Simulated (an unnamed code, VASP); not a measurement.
## GdCl2 (2H-GdCl2 monolayer): VASP beside the unnamed code

Wanted: the spread between two codes on one cell, functional and k mesh. The structure shown is the start of the unnamed-code relaxation below; VASP solves that cell, so the two are compared at the walk's first step.

Main program and level: unnamed code; plane waves, with VASP 6.6.1 beside it; r2SCAN with D4.

**1. The starting structure**

The cell holds 3 atoms: 2 Cl and 1 Gd. Its edges and angles: a = 3.818 Å, b = 3.818 Å, c = 38.574 Å, α = 90.0°, β = 90.0°, γ = 120.0°. Vacuum lies along c.

**2. The unnamed code: relaxation, r2SCAN with D4**

The unnamed code runs on its default PAW (the set named soft_2) files.

The two programs are compared at the cell with which this relaxation starts, whose forces are those of its first step.

The input, input.yaml:

```yaml
crystal:
  lattice:
    - [3.818496, 0.0, 0.0]
    - [-1.909248, 3.3069145402, 0.0]
    - [0.0, 0.0, 38.574281441]
  atoms:
    - { symbol: Cl, position: [0.3333333333, 0.6666666667, 0.4510777479] }
    - { symbol: Gd, position: [0.0, 0.0, 0.5], spin: 7.0 }
    - { symbol: Cl, position: [0.3333333333, 0.6666666667, 0.5489222521] }
  periodic: [true, true, false]
magnetization:
  spin_polarized: true
kpoints:
  mp_grid: { grid: [12, 12, 1] }
hamiltonian:
  xc: r2scan
  dispersion: d4
scf:
  occupations: { method: fermi_dirac, width: 0.05 }
  convergence: { dr2_threshold: 1.0e-09 }
relax:
  f_tol: 0.004
  max_steps: 90
  cell: {}
output:
  write_potential: true
  write_density: true
  volumetric_format: npy
```

The run is started by

```console
$ dft run input.yaml --threads 4 --pin off --max-ram 6144MiB --backend cpu --events-out ev --progress --plain --runs-dir out
```

Numbers of over 12 decimals in the logs are rounded to 6 here.

The program printed:

```text
Warning: relax.cell: scf.convergence.dr2_threshold = 1e-9 eV is looser than the 1.58118741785e-10 eV advised for a relaxation that steers and ends on the stress (1e-10 eV for each atom of the cell: 3, times the square of relax.cell.stress_2d_tol = 0.05 N/m over 13.8 Å (the atoms' height at the walk's start and 5 Å past either face), 3.630e-2 GPa, over a crystal's default 0.05). What an SCF threshold leaves in a stress goes as its square root, and in the free energy as the threshold itself, and one threshold admits the most on a small cell: [figures from the program's tests cut] Set scf.convergence.dr2_threshold to 1.58118741785e-10 eV or tighter. [rest of the remark cut]
Engine: dft, x86_64-unknown-linux-gnu
Pseudopotentials: kind: paw
Pseudopotential: Cl, paw, valence charge 7, recommended cutoff 500 eV (meta_gga), Cl.paw
Pseudopotential: Gd, paw, valence charge 18, recommended cutoff 500 eV (meta_gga), Gd.paw
Functional definition: r2SCAN
  parameter k0 = 0.174
  parameter k1 = 0.065
  parameter a1 = 4.9479
  exchange = r2scan_x(k0 = k0, k1 = k1, a1 = a1)
  correlation = r2scan_c
Crystal: 3 atoms, lattice volume = 487.094 Å³
Basis set: ecut = 500 eV, 12195 PW (Γ), exchange–correlation on 120×120×1152 points (64 copies of the dense FFT grid, shifted against one another)
Bands: 24, of which v1, the nominal top of the filled ones, is band 16 counted from 1 (15 counted from 0)
Symmetry: 12 space group operations
Space group: P-6m2 (ITA 187), of the structure as read, at distance tolerance 7.9e-5 Å
Magnetic group: BNS 187.209 (UNI 1439), of the structure as read, at distance tolerance 7.9e-5 Å
k-points: 19 of 144 (time reversal used)
Non-local potential: Cl, projectors of the file, l = 0: 2, l = 1: 2, l = 2: 2
Non-local potential: Gd, projectors of the file, l = 0: 3, l = 1: 2, l = 2: 2, l = 3: 3
PAW form: soft (Blöchl's): semilocal exchange-correlation on the pseudo side does not see the compensation charge
PAW frozen core: Cl, regenerated for the run's functional (the file was generated under x = pbe(κ = 0.804, μ = 0.219515), c = pbe(β = 0.066725))
PAW frozen core: Gd, regenerated for the run's functional (the file was generated under x = pbe(κ = 0.804, μ = 0.219515), c = pbe(β = 0.066725))
PAW one-centre angular grid: Cl, 302 points (default); XC on 160 Gauss nodes
PAW one-centre angular grid: Gd, 2702 points (default); XC on 224 Gauss nodes
Initial density: superposition of atomic densities (neutral atoms: chi_scale 0, normalization atom)
Starting moments: Σ|m| = 7 μB on 1 of 3 sites
Initial wavefunctions: pseudopotential atomic-orbital guess
Functional: x = r2scan, c = r2scan; τ floored in thin density (d = 2e-4 eV/Å³)
SCF iter   1: F=—  HF=-11519.726522 eV  |F-HF|=—  |Δ(HF+E_count)|=         —  Δρ=1.16e-2 (↑6.73e-3 ↓1.16e-2)  dr2=1.02e0  dr2_τ=2.43e-2  dr2_m=2.42e-1  M=7.506 μB ∫|m|=7.523 μB  β_m=1.00  ethr=3.10e-3  ⟨swp⟩=12.8  Hψ=6741  notcnv=0
Mixer restart at iter 1: flushing history
preconditioner: auto → LDOS  [metal: Δε(μ)=0.013 eV  Ē_g=9.559 eV  σ=0.050 eV  W_gap=0.06  n_scr=20 (ndim 8)  ℏωp=8.2 eV  f_vac=0.804  D(μ)=4.74/eV (n_scr^D=16)]
spin=Collinear: LDOS preconditioning applied to the charge; magnetization (m = ρ↑ − ρ↓) channel mixes plain (no charge-response kernel on spin).
SCF iter   2: F=—  HF=-11519.880749 eV  |F-HF|=—  |Δ(HF+E_count)|=   1.54e-1  Δρ=5.84e-3 (↑3.96e-3 ↓5.84e-3)  dr2=5.17e-1  dr2_τ=3.48e-3  dr2_m=1.55e-2  M=7.696 μB ∫|m|=7.723 μB  β_m=1.00  ethr=3.10e-3  ⟨swp⟩=4.1  Hψ=2212  notcnv=0  defer=1  κ⁻¹=1.0e0(r=1)
SCF iter   3: F=—  HF=-11519.913219 eV  |F-HF|=—  |Δ(HF+E_count)|=   3.25e-2  Δρ=2.90e-3 (↑2.58e-3 ↓2.90e-3)  dr2=1.14e-1  dr2_τ=2.40e-3  dr2_m=4.88e-4  M=7.794 μB ∫|m|=7.838 μB  β_m=1.00  ethr=1.62e-3  ⟨swp⟩=5.1  Hψ=2516  notcnv=0  defer=3  κ⁻¹=1.7e-1(r=2)
SCF iter   4: F=—  HF=-11520.142166 eV  |F-HF|=—  |Δ(HF+E_count)|=   2.29e-1  Δρ=1.64e-3 (↑1.32e-3 ↓1.64e-3)  dr2=2.06e-2  dr2_τ=5.07e-4  dr2_m=1.34e-3  M=7.867 μB ∫|m|=7.916 μB  β_m=1.00  ethr=3.57e-4  ⟨swp⟩=4.4  Hψ=2391  notcnv=0  defer=3  κ⁻¹=2.1e-2(r=3)
SCF iter   5: F=—  HF=-11520.185227 eV  |F-HF|=—  |Δ(HF+E_count)|=   4.31e-2  Δρ=1.41e-3 (↑1.02e-3 ↓1.41e-3)  dr2=1.11e-2  dr2_τ=2.39e-4  dr2_m=1.29e-3  M=7.906 μB ∫|m|=7.953 μB  β_m=1.00  ethr=6.45e-5  ⟨swp⟩=3.7  Hψ=2137  notcnv=0  defer=7  κ⁻¹=3.1e-3(r=4)
[...]
iter 1 solved again at ethr=7.17e-7 eV; its pass at ethr=3.10e-3 eV (dr2=2.29e-4 eV) is discarded
SCF iter   1: F=—  HF=-11520.492885 eV  |F-HF|=—  |Δ(HF+E_count)|=         —  Δρ=1.94e-5 (↑1.05e-5 ↓1.94e-5)  dr2=3.68e-7  dr2_τ=1.10e-6  dr2_m=1.17e-7  M=8.000 μB ∫|m|=8.067 μB  β_m=1.00  ethr=7.17e-7  ⟨swp⟩=6.1  Hψ=10963  notcnv=0
eigensolver tolerance schedule: the retry pair's looser diagonalisation over-reported the residual by 621.66 of it (diagonalisation noise at 0.17 of the residual, at the tolerance the schedule requests for it); recorded, not acted on — ethr = c·dr2/N_el stays at c = 1.0e-1
preconditioner: auto → Resta (q_TF=auto, 1.745 Å⁻¹)  ε∞=1.7  [insulator: Δε(μ)=0.896 eV  Ē_g=9.824 eV  σ=0.050 eV  W_gap=1.00  n_scr=20 (ndim 8)  ℏωp=8.4 eV  f_vac=0.817  D(μ)=0.00/eV (n_scr^D=0)  ε∞_Penn≈1.7  vacuum switching on, ρ_ref=7.0e-3 e/Å³]
spin=Collinear: Resta preconditioning applied to the charge; magnetization (m = ρ↑ − ρ↓) channel mixes plain (no charge-response kernel on spin).
SCF iter   2: F=—  HF=-11520.492994 eV  |F-HF|=—  |Δ(HF+E_count)|=   1.09e-4  Δρ=1.06e-5 (↑1.03e-5 ↓1.06e-5)  dr2=1.84e-7  dr2_τ=9.68e-8  dr2_m=8.99e-10  M=8.000 μB ∫|m|=8.067 μB  β_m=1.00  ethr=1.15e-9  ⟨swp⟩=4.5  Hψ=2590  notcnv=0  κ⁻¹=1.0e0(r=1)
SCF iter   3: F=—  HF=-11520.492995 eV  |F-HF|=—  |Δ(HF+E_count)|=   4.54e-7  Δρ=6.66e-6 (↑6.66e-6 ↓6.60e-6)  dr2=7.49e-8  dr2_τ=3.95e-8  dr2_m=3.49e-10  M=8.000 μB ∫|m|=8.067 μB  β_m=1.00  ethr=5.76e-10  ⟨swp⟩=2.3  Hψ=1497  notcnv=0  κ⁻¹=4.0e-2(r=2)
SCF iter   4: F=—  HF=-11520.492995 eV  |F-HF|=—  |Δ(HF+E_count)|=   3.04e-7  Δρ=1.11e-6 (↑1.11e-6 ↓1.01e-6)  dr2=2.95e-9  dr2_τ=1.05e-9  dr2_m=7.20e-11  M=8.000 μB ∫|m|=8.067 μB  β_m=1.00  ethr=2.34e-10  ⟨swp⟩=2.9  Hψ=1792  notcnv=0  κ⁻¹=7.2e-3(r=3)
SCF iter   5: F=—  HF=-11520.492995 eV  |F-HF|=—  |Δ(HF+E_count)|=   6.34e-9  Δρ=2.91e-7 (↑2.43e-7 ↓2.91e-7)  dr2=4.04e-10  dr2_τ=3.08e-11  dr2_m=5.29e-11  M=8.000 μB ∫|m|=8.067 μB  β_m=1.00  ethr=3.13e-12  ⟨swp⟩=13.1  Hψ=8545  notcnv=0  κ⁻¹=8.8e-4(r=4)
SCF iter   6: F=-11520.492995 eV  HF=-11520.492995 eV  |F-HF|=4.07e-10  |Δ(HF+E_count)|=  6.91e-11  Δρ=1.44e-7 (↑1.44e-7 ↓1.38e-7)  dr2=1.25e-10  dr2_τ=7.02e-12  dr2_m=2.54e-12  M=8.000 μB ∫|m|=8.067 μB  ethr=1.26e-12  ⟨swp⟩=8.0  Hψ=4635  notcnv=0
SCF 6 converged in 6 iterations: F = -11520.492995 eV  dr2 = 1.25e-10
relax step   6: F+E_penalty+E_count = -11520.49299498 eV  Δ(F+E_penalty+E_count) = +6.949e-4 eV  max|allowed force component| = 3.743e-4 eV/Å  Δτ_max = 0.0000 Å  P = -0.000 N/m  Ω = 467.907 Å³  fix = [c, alpha, beta]  reactions: c -0.000 N/m  stress off target by 3.25e-4 N/m on what of the cell is left free  SCF on the basis re-selected at this cell (its energy is not comparable with the rows above)  (6 SCF iters)
basis re-selected at this cell: Δ(F+E_penalty+E_count) = +6.949e-4 eV, ΔP = -0.002 N/m vs the last step (what re-selecting the basis moved, of the pressure what is left beyond the Pulay correction that the steps carried, after the strain that the cell walked since its last selection, with what the two solves' SCF thresholds leave and, on support functions, any second-order correction that the steps lacked; it is no m [...]
WARN: The output density's exchange-correlation potential varies sharply where the density is thin. Do not read a vacuum level from v_tot or v_xc, or from such a field of the output density. On a cell that repeats whose density bears no net charge and no dipole along the vacuum's axis use v_es (v_loc + v_h of the components); under efield.dipole_correction with no amplitude use v_es + v_field, which holds any externa [...]
SCF converged after 6 iterations
Stability not checked: this state was not tested for a lower state beside it, because the mixer in use, unlike msr1, does not test its closes by its own steps (another_mixer; see scf.mixing.algorithm and scf.lower_state_search)
Magnetization: 8.0000 μB (20.0000 up, 12.0000 down)
Absolute magnetization: 8.0653 μB (∫|ρ↑−ρ↓|, with the PAW one-centre terms)
Spin contamination: 0.0139 ħ² per cell (⟨S²⟩ above its minimum at these occupations)
Per-site moments (μB) at R_I (Å): [(0.011157, 1.146587), (7.300037, 1.146587), (0.011157, 1.146587)]
Free energy (F): -11520.492995 eV
Harris-Foulkes:  -11520.492995 eV  (|F-HF|=4.07e-10)
Internal energy: -11520.492986 eV  (E = F + TS)
E sigma→0 (E₀):  -11520.492990 eV
Entropy (-TS):   -0.000009 eV (-0.003 meV/atom)
Fermi energy:    -4.185083 eV
--- Per-component energies (eV) ---
  E_band       = -551.307252
  E_kinetic    = 727.594086
  E_local      = -65201.521512  (includes V_loc(G=0)·N_el)
  E_nonlocal   = 339.740383
  E_hartree    = 32096.477639
  E_xc         = -435.904501
  E_vxc        = -555.319192  (∫ρ·V_xc dr)
  E_paw        = -7800.303069  (= ΣΔE_a)
  E_vpaw       = -84.455211  (= ΣTr[D̂ρ^β])
  E_aug_tail   = 0.000073  (compensation charges beyond the density's cutoff)
  E_vtau       = 29.699571  (kinetic-family band-sum trace: ∫τ·v_τ [+ j·A + Jᵃ·Aᵃ] dr)
  E_ewald      = 28753.530709
  E_disp       = -0.173307  (pairwise vdW)
  E_core_change = 0.066512  (= ΣΔE_core)
  E_smearing   = -0.000009  (= −TS)
  E_closure    = -0.000000  (closes the sum)
  Σ components = -11520.492995   (vs F -11520.492995, Δ=0.00e0)
--- Forces (eV/Å), atoms counted from 1 ---
  atom   1  Cl    -0.00000000    -0.00000000     0.00037426
  atom   2  Gd    -0.00000000    -0.00000000     0.00000000
  atom   3  Cl    -0.00000000    -0.00000000    -0.00037426
  max |Σ_I F_I| component: 2.87e-16 eV/Å
--- 2D stress c σ (N/m, compression-positive) ---
       -0.000325       0.000000       0.000000
        0.000000      -0.000325       0.000000
        0.000000       0.000000       0.000000
  P = ½ c Tr σ = -0.0003 N/m
--- Band table (eV; the first three rows and the last of 38) ---
  k-point 0 ↑: bands = [... 12 lower, -10.6234, -10.5840, -9.2714, -9.2714, -9.1055, -8.9097, -8.9097, -4.5803, ... 4 higher]
  k-point 1 ↑: bands = [... 12 lower, -10.5943, -10.5920, -9.4317, -9.2512, -9.1971, -8.9649, -8.9268, -4.6493, ... 4 higher]
  k-point 2 ↑: bands = [... 12 lower, -10.6117, -10.5255, -9.8086, -9.4309, -9.2019, -9.1110, -8.9871, -4.8574, ... 4 higher]
  k-point 18 ↓: bands = [... 12 lower, -3.5174, -3.5038, -3.4898, -3.4771, -3.3983, -3.3223, -3.3162, -2.2127, ... 4 higher]
  the weakly bound empty levels are not read free of the cell's end (no_gap_told)
--- Relaxed structure (5 steps of the walk, 5 accepted, 1 SCFs on fresh bases) ---
  F+E_penalty+E_count = -11520.49299498 eV   max|allowed force component| = 3.743e-4 eV/Å   (the final SCF, on the basis selected at the relaxed cell)
  cell:  # Å, volume = 467.9065 Å³
    - [3.742530, -8.433906163182297e-18, 0.0]
    - [-1.871265, 3.241126, 0.0]
    - [0.0, 0.0, 38.574281441]
  atoms:
    - { symbol: Cl, position: [0.333333, 0.666667, 0.454671] }
    - { symbol: Gd, position: [0, -2.878355989888598e-17, 0.5] }
    - { symbol: Cl, position: [0.333333, 0.666667, 0.545329] }
```

It took 2.2 min on 4 threads of Intel Xeon Platinum 8375C at 2.90GHz (Ice Lake), shared host; peak memory 2 GiB.

(Part 1 of 2 ends here.)

[Lines on the potential files, build, host, timing and source positions are cut from VASP's logs without a mark.]

[Logs are printed without paths, hosts, clocks, repeated set-up lines and the standing remarks that a program may print on its own settings, such as how far it seeks lower states.]

[Hosts, paths, dates, database ids (printed as entryN), source tags and the programs' standing remarks are cut or masked in the printed files.]

[VASP runs that did not converge can be left out without a line of their own.]
